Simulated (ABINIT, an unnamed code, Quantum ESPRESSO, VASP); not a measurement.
# One structure in several programs: RuAl (P1, 2 atoms in the cell)

Self-consistent single point.

```
RuAl
1.0
    2.99000     0.00000     0.00000
    0.00000     2.99000     0.00000
    0.00000     0.00000     2.99000
Al Ru
1 1
Direct
  0.49754   0.49206   0.49458
  0.00246   0.00794   0.00542
```

All programs got the same cell, k-point mesh and kind of occupations (in the unnamed code's words: kpoints.mp_grid.grid = 7 7 7; scf.occupations.method = gaussian; scf.occupations.width = 0.05 eV); potentials, basis and cutoffs are each program's usual ones.

```csv
code,model,pressure (GPa),largest force (eV/Å),cutoff
Quantum ESPRESSO,"PBE, SSSP 1.1.2 efficiency (PBE) pseudopotentials",2.80,0.459,60 Ry
VASP,"PBE, VASP's PBE PAW potentials (set 64)",2.74,0.466,300 eV
ABINIT,"PBE, PAW (JTH v2.0 PBE PAW)",3.24,0.461,21 Ha
unnamed code,"PBE, default PAW files",3.07,0.460,default
```

The spread over the programs that give each value: pressure within 0.50 GPa; largest force within 0.007 eV/Å.

The starting cell has typed, rounded lattice constants, without a prior relaxation at this level. Its atoms were displaced at random from the sites of space group no. 221. On the unnamed code's run: Spin polarisation is off. In the base run, with a pressure of about 3 GPa the cell is away from its equilibrium volume at this level.

Question: Why do the programs differ, and what cannot be compared?

Answer: Differences of this kind can come from the potentials, where these differ, and from what each basis and cutoff leave unconverged. The valence holds different numbers of electrons (Quantum ESPRESSO 19, VASP 17, ABINIT 19, the unnamed code 19). The zero of total energies and Fermi levels follows the potentials and each program's conventions, so they are not compared here. The unnamed code's pressure is given at a fixed set of plane waves, as the other plane-wave codes print theirs; with its correction for the finite basis it is 3.14 GPa.

VASP's run is marked for a possible Pulay error in its stress at this cutoff; no cutoff test was made.

Left out of this page: GPAW, CP2K, Elk, FLEUR and SIESTA (not drawn, or without a comparable value).

Keys are those of the unnamed code.
